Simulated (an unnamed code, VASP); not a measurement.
**Cross-check of Cr2H2CO2 (Cr2C(OH)2 MXene monolayer) between VASP and the unnamed code**

Wanted: the spread between two codes on one cell, functional and k mesh.

Method: plane waves, with VASP 6.6.1 beside it; band structure at PBEsol with D3(BJ), in the unnamed code.

### Step 1. The structure

The cell holds 7 atoms: 2 H, 2 O, 2 Cr and 1 C. Its edges and angles: a = 2.970 Å, b = 2.970 Å, c = 24.169 Å, α = 90.0°, β = 90.0°, γ = 120.0°. Vacuum lies along c.

### Step 2. VASP: band structure, PBEsol with D3(BJ)

With cell and atoms fixed, the geometry can't cause a difference; cores, projectors, grids and the points listed under the comparison can.

Lines of VASP's logs that name or quote its potential files are left out.

File INCAR:

```
SYSTEM = Cr2H2CO2
PREC = Normal
ENCUT = 520
EDIFF = 1E-06
NELM = 120
ISMEAR = -1
SIGMA = 0.05
LREAL = .FALSE.
ALGO = Fast
GGA = PS
IVDW = 12
NBANDS = 36
ISPIN = 2
MAGMOM = 0 0 0 0 3 3 0
LMAXMIX = 4
LORBIT = 11
LWAVE = .FALSE.
LCHARG = .TRUE.
IDIPOL = 3
LDIPOL = .TRUE.
DIPOL = 0.5 0.5 0.5
LVHAR = .TRUE.
LVACPOTAV = .TRUE.
LELF = .TRUE.
NEDOS = 1500
```

File POSCAR:

```
Cr2H2CO2
1.0
    2.9699236311      0.0000000000      0.0000000000
   -1.4849618155      2.5720293118      0.0000000000
    0.0000000000      0.0000000000     24.1687888490
H O Cr C
2 2 2 1
Direct
    0.3333333333      0.6666666667      0.3681179547
    0.6666666667      0.3333333333      0.6318820453
    0.3333333333      0.6666666667      0.4085728885
    0.6666666667      0.3333333333      0.5914271115
    0.6666666667      0.3333333333      0.4590768372
    0.3333333333      0.6666666667      0.5409231628
    0.0000000000      0.0000000000      0.5000000000
```

File KPOINTS:

```
Automatic mesh
0
Gamma
12 12 1
0 0 0
```

File KPOINTS_OPT:

```
Line mode
14
Line-mode
Reciprocal
  0.00000000   0.00000000   0.00000000 GAMMA
  0.50000000   0.00000000   0.00000000 M

  0.50000000   0.00000000   0.00000000 M
  0.33333333   0.33333333   0.00000000 K

  0.33333333   0.33333333   0.00000000 K
  0.00000000   0.00000000   0.00000000 GAMMA
```

PAW data sets: H, O, Cr and C (PBE family, release 64).

On the command line:

```console
> mpirun -np 2 vasp_std
```

Numbers of over 12 decimals in the logs are rounded to 6 here.

Output:

```text
[banner, memory and clock lines left out]
running    2 mpi-ranks, on    1 nodes
 distrk:  each k-point on    2 cores,    1 groups
 distr:  one band on    1 cores,    2 groups

 POSCAR found type information on POSCAR H O CrC
 POSCAR found :  4 types and       7 ions
|                                                                             |
|               ----> ADVICE to this user running VASP <----                  |
|                                                                             |
|     You enforced a specific xc type in the INCAR file but a different       |
|     [... a line on the potential file left out ...]
|     I HOPE YOU KNOW WHAT YOU ARE DOING!                                     |
|                                                                             |

 LDA part: xc-table for (Slater+PW92), standard interpolation
 POSCAR, INCAR and KPOINTS ok, starting setup
 FFT: planning ... GRIDC
 FFT: planning ... GRID_SOFT
 FFT: planning ... GRID
 WAVECAR not read
 entering main loop
       N       E                     dE             d eps       ncg     rms          rms(c)
DAV:   1     0.292122109522E+03    0.29212E+03   -0.10957E+04  2736   0.705E+02
DAV:   2    -0.785833100735E+01   -0.29998E+03   -0.25965E+03  2880   0.198E+02
DAV:   3    -0.603453574024E+02   -0.52487E+02   -0.50188E+02  3560   0.995E+01
DAV:   4    -0.627174859968E+02   -0.23721E+01   -0.23534E+01  3512   0.262E+01
DAV:   5    -0.627930040936E+02   -0.75518E-01   -0.75405E-01  3568   0.445E+00    0.365E+01
RMM:   6    -0.533487478014E+02    0.94443E+01   -0.22274E+01  3418   0.297E+01    0.169E+01
RMM:   7    -0.517979503030E+02    0.15508E+01   -0.52400E+00  3325   0.149E+01    0.159E+01
RMM:   8    -0.505476924797E+02    0.12503E+01   -0.12230E+00  3364   0.434E+00    0.633E+00
RMM:   9    -0.497936162256E+02    0.75408E+00   -0.74771E-01  3527   0.421E+00    0.224E+00
RMM:  10    -0.499244748823E+02   -0.13086E+00   -0.16663E-01  3634   0.198E+00    0.171E+00
RMM:  11    -0.501382255436E+02   -0.21375E+00   -0.58951E-02  3530   0.129E+00    0.145E+00
RMM:  12    -0.504070624077E+02   -0.26884E+00   -0.60189E-02  3581   0.108E+00    0.121E+00
RMM:  13    -0.507725068711E+02   -0.36544E+00   -0.11983E-01  3792   0.145E+00    0.738E-01
RMM:  14    -0.511517202069E+02   -0.37921E+00   -0.16714E-01  3876   0.145E+00    0.493E-01
[...]
RMM:  32    -0.519045306937E+02   -0.58432E-04   -0.78116E-07  3320   0.259E-03    0.759E-04
RMM:  33    -0.519045724967E+02   -0.41803E-04   -0.36644E-07  3255   0.176E-03    0.434E-04
RMM:  34    -0.519045920334E+02   -0.19537E-04   -0.15378E-07  3029   0.119E-03    0.323E-04
RMM:  35    -0.519046023646E+02   -0.10331E-04   -0.64388E-08  2916   0.951E-04    0.268E-04
RMM:  36    -0.519046065984E+02   -0.42338E-05   -0.22630E-08  2756   0.793E-04    0.179E-04
RMM:  37    -0.519046076612E+02   -0.10628E-05   -0.51124E-09  2416   0.625E-04    0.901E-05
RMM:  38    -0.519046088937E+02   -0.12325E-05   -0.72516E-09  2508   0.625E-04    0.202E-04
RMM:  39    -0.519046093249E+02   -0.43120E-06   -0.20484E-09  2228   0.560E-04
|                                                                             |
|           W    W    AA    RRRRR   N    N  II  N    N   GGGG   !!!           |
|           W    W   A  A   R    R  NN   N  II  NN   N  G    G  !!!           |
|           W    W  A    A  R    R  N N  N  II  N N  N  G       !!!           |
|           W WW W  AAAAAA  RRRRR   N  N N  II  N  N N  G  GGG   !            |
|           WW  WW  A    A  R   R   N   NN  II  N   NN  G    G                |
|           W    W  A    A  R    R  N    N  II  N    N   GGGG   !!!           |
|                                                                             |
|     Did not find any points to average over, which means that no vacuum     |
|     field-free region was found. Please increase the size of  your cell     |
|     in the dimension of the dipole correction to obtain accurate            |
|     workfunction values.                                                    |
|                                                                             |

   1 F= -.52644195E+02 E0= -.52616968E+02  d E =-.544538E-01  mag=     3.1959
 Start KPOINTS_OPT (optional k-point list driver)
k-point batch [1-19\42]
       N       E                     dE             ncg
DAV:   1     0.150045011172E+04   -0.12180E+05     2736
DAV:   2    -0.306115684793E+04   -0.45616E+04     2956
DAV:   3    -0.385847911553E+04   -0.79732E+03     3316
DAV:   4    -0.389378035755E+04   -0.35301E+02     3248
DAV:   5    -0.389490044510E+04   -0.11201E+01     3308
DAV:   6    -0.389494888379E+04   -0.48439E-01     3468
DAV:   7    -0.389495073079E+04   -0.18470E-02     3436
DAV:   8    -0.389495082863E+04   -0.97838E-04     3272
DAV:   9    -0.389495083411E+04   -0.54757E-05     2512
DAV:  10    -0.389495083437E+04   -0.26368E-06     1868
[...]
k-point batch [39-42\42]
       N       E                     dE             ncg
DAV:   1     0.157925147799E+05    0.42831E+02      576
DAV:   2     0.149390404190E+05   -0.85347E+03      672
DAV:   3     0.147867432717E+05   -0.15230E+03      644
DAV:   4     0.147811586796E+05   -0.55846E+01      648
DAV:   5     0.147810080102E+05   -0.15067E+00      636
DAV:   6     0.147810022489E+05   -0.57613E-02      704
DAV:   7     0.147810019980E+05   -0.25094E-03      632
DAV:   8     0.147810019843E+05   -0.13730E-04      672
DAV:   9     0.147810019834E+05   -0.81612E-06      492
```

OUTCAR, selected parts (step 2):

```text
ion  position               nearest neighbor table
   1  0.333  0.667  0.368-   3 0.98
   2  0.667  0.333  0.632-   4 0.98
   3  0.333  0.667  0.409-   1 0.98   5 2.10   5 2.10   5 2.10
   4  0.667  0.333  0.591-   2 0.98   6 2.10   6 2.10   6 2.10
   5  0.667  0.333  0.459-   7 1.98   7 1.98   7 1.98   3 2.10   3 2.10   3 2.10   6 2.62   6 2.62
                             6 2.62
   6  0.333  0.667  0.541-   7 1.98   7 1.98   7 1.98   4 2.10   4 2.10   4 2.10   5 2.62   5 2.62
                             5 2.62
   7  0.000  0.000  0.500-   5 1.98   6 1.98   6 1.98   5 1.98   5 1.98   6 1.98

  LATTYP: Found a hexagonal cell.
 ALAT       =     2.9699236311
 C/A-ratio  =     8.1378485951

 Subroutine GETGRP returns: Found 12 space group operations
 (whereof 12 operations were pure point group operations)

The static configuration has the point symmetry D_3d.

 Found     19 irreducible k-points:

   k-points           NKPTS =     19   k-points in BZ     NKDIM =     19   number of bands    NBANDS=     36

   dimension x,y,z NGX =    18 NGY =   18 NGZ =  140
   dimension x,y,z NGXF=    36 NGYF=   36 NGZF=  280

   ENCUT  =  520.0 eV  38.22 Ry    6.18 a.u.   5.52  5.52 44.94*2*pi/ulx,y,z

   NELECT =      30.0000    total number of electrons

 k-points in reciprocal lattice and weights: Automatic mesh
   0.00000000  0.00000000  0.00000000       0.007
   0.08333333 -0.00000000  0.00000000       0.042
   0.16666667 -0.00000000  0.00000000       0.042
   0.25000000  0.00000000  0.00000000       0.042
   0.33333333  0.00000000  0.00000000       0.042
   0.41666667  0.00000000  0.00000000       0.042
   0.50000000  0.00000000  0.00000000       0.021
   0.08333333  0.08333333  0.00000000       0.042
   0.16666667  0.08333333  0.00000000       0.083
[...]
0.33333333  0.25000000  0.00000000       0.083
   0.33333333  0.33333333  0.00000000       0.014

 dipolmoment           0.000000      0.000000     -0.000000 electrons x Angstroem

 average (electrostatic) potential at core
       1 -40.5339       2 -40.5339       3 -76.7289       4 -76.7289       5 -48.5580
       6 -48.5580       7 -54.4524

 E-fermi :   0.5575

 spin component 1
 k-point     1 :       0.0000    0.0000    0.0000
  band No.  band energies     occupation
    ...
     13      -1.5404      1.00000
     14      -1.5404      1.00000
     15      -0.9383      1.00000
     16       0.4214      0.93836
     17       0.4214      0.93836
     18       0.5776      0.40069
     19       0.6127      0.24910
     20       0.6884      0.06803
     21       0.6884      0.06802
     22       1.7346      0.00000
    ...

 k-point     2 :       0.0833   -0.0000    0.0000
  band No.  band energies     occupation
    ...
     14      -1.2950      1.00000
     15      -0.8424      1.00000
     16       0.3821      0.97090
     17       0.4247      0.93440
     18       0.4833      0.81521
     19       0.7017      0.05297
     20       0.8081      0.00661
     21       0.9239      0.00066
     22       1.9285      0.00000
     23       2.3117      0.00000
    ...

 k-point     3 :       0.1667   -0.0000    0.0000
  band No.  band energies     occupation
    ...
     13      -1.6834      1.00000
     14      -0.9333      1.00000
     15      -0.6107      1.00000
     16       0.2430      0.99815
     17       0.4667      0.85996
     18       0.6585      0.11721
     19       0.7245      0.03422
     20       1.2699      0.00000
     21       1.3675      0.00000
     22       2.3992      0.00000
    ...

 k-point     4 :       0.2500    0.0000    0.0000
  band No.  band energies     occupation
    ...
     12      -3.2301      1.00000
     13      -2.0538      1.00000
     14      -0.6055      1.00000
     15      -0.3773      1.00000
     16       0.2846      0.99575
     17       0.6203      0.22153
     18       0.6875      0.06910
     19       0.9279      0.00061
     20       1.8494      0.00000
     21       2.0555      0.00000
    ...

 k-point     5 :       0.3333    0.0000    0.0000
  band No.  band energies     occupation
    ...
     12      -3.2997      1.00000
     13      -2.4271      1.00000
     14      -0.3103      1.00000
     15      -0.1628      1.00000
     16       0.4164      0.94380
     17       0.6257      0.20347
     18       0.9162      0.00077
     19       1.1632      0.00001
     20       2.4614      0.00000
     21       2.8613      0.00000
    ...

 k-point     6 :       0.4167    0.0000    0.0000
  band No.  band energies     occupation
    ...
     13      -2.7045      1.00000
     14      -0.0853      1.00000
     15       0.0020      0.99999
     16       0.5047      0.74195
     17       0.5528      0.52366
     18       1.3208      0.00000
     19       1.3413      0.00000
     20       2.6212      0.00000
     21       3.1167      0.00000
     22       4.3146      0.00000
    ...

 Edisp (eV)   -0.73959

  Total       0.04864     0.04864    -0.10134     0.00000     0.00000    -0.00000
  in kB       0.42213     0.42213    -0.87949     0.00000     0.00000    -0.00000
  external pressure =       -0.01 kB  Pullay stress =        0.00 kB

  energy-cutoff  :      520.00
  volume of cell :      184.62
      direct lattice vectors                 reciprocal lattice vectors
     2.969923631  0.000000000  0.000000000     0.336708995  0.194399029  0.000000000
    -1.484961815  2.572029312  0.000000000     0.000000000  0.388798057  0.000000000
     0.000000000  0.000000000 24.168788849     0.000000000  0.000000000  0.041375677

 POSITION                                       TOTAL-FORCE (eV/Angst)
 -----------------------------------------------------------------------------------
     -0.00000      1.71469      8.89697         0.000000      0.000000      0.001816
      1.48496      0.85734     15.27182        -0.000000     -0.000000     -0.001816
     -0.00000      1.71469      9.87471        -0.000000     -0.000000     -0.001326
      1.48496      0.85734     14.29408         0.000000      0.000000      0.001326
      1.48496      0.85734     11.09533         0.000000     -0.000000      0.001682
     -0.00000      1.71469     13.07346        -0.000000      0.000000     -0.001682
      0.00000      0.00000     12.08439         0.000000      0.000000      0.000000
 -----------------------------------------------------------------------------------
    total drift:                                0.000000     -0.000000     -0.000000

  FREE ENERGIE OF THE ION-ELECTRON SYSTEM (eV)
  ---------------------------------------------------
  free  energy   TOTEN  =       -52.6441948022 eV

  energy  without entropy=      -52.5897410099  energy(sigma->0) =      -52.61696791

 vacuum level on the upper side and lower side of the slab         2.313         2.313

 total charge
# of ion       s       p       d       tot
------------------------------------------
    1        0.612   0.117   0.000   0.728
    2        0.612   0.117   0.000   0.728
    3        1.550   3.542   0.000   5.092
    4        1.550   3.542   0.000   5.092
    5        0.446   0.752   4.571   5.770
    6        0.446   0.752   4.571   5.770
    7        0.889   1.591   0.000   2.480
--------------------------------------------------
tot          6.105  10.413   9.143  25.661

 magnetization (x)
# of ion       s       p       d       tot
------------------------------------------
    1        0.006   0.001   0.000   0.006
    2        0.006   0.001   0.000   0.006
    3        0.007  -0.002   0.000   0.005
    4        0.007  -0.002   0.000   0.005
    5        0.003  -0.003   1.576   1.576
    6        0.003  -0.003   1.576   1.576
    7       -0.017  -0.099   0.000  -0.116
--------------------------------------------------
tot          0.015  -0.108   3.152   3.058

[... 6 further parts left out ...]
```

The magnetic state follows from one typed start and may not be the lowest. With spin, VASP writes an ELF for each channel. The data set Cr keeps the semicore shell frozen, which is cheaper and a little less accurate.

(Part 1 of 2 ends here.)

[Lines on the potential files, build, host, timing and source positions are cut from VASP's logs without a mark.]

[Logs are printed without paths, hosts, clocks, repeated set-up lines and the standing remarks that a program may print on its own settings, such as how far it seeks lower states.]

[Hosts, paths, dates, database ids (printed as entryN), source tags and the programs' standing remarks are cut or masked in the printed files.]
